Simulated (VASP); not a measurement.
Data:

```
CELL_PARAMETERS angstrom
      0.00000     2.49146     2.49146
      2.49146     0.00000     2.49146
      2.49146     2.49146     0.00000
ATOMIC_POSITIONS crystal
  Eu 0.00000 0.00000 0.00000
  O  0.50000 0.50000 0.50000
```

Level of theory: optB86b-vdW, VASP's PBE PAW potentials (set 64) (plane waves; VASP). Numerical set-up: 520 eV cut-off, 9×9×9 Γ-centred mesh, Gaussian smearing of 0.050 eV, potentials Eu_2 O.

The 4f electrons are frozen in the core of the lanthanide potential, so 4f levels, which can set the real gap, and their magnetism are missing.

Q: Give the stress tensor in GPa (positive for a compressed cell).

A: 
```
-3.40   0.00   0.00
 0.00  -3.40   0.00
 0.00   0.00  -3.40
```
The pressure is its mean diagonal, -3.40 GPa.

The compound is EuO in the rock salt structure. This cell is one point of a volume scan, at 1.03 of the reference volume.
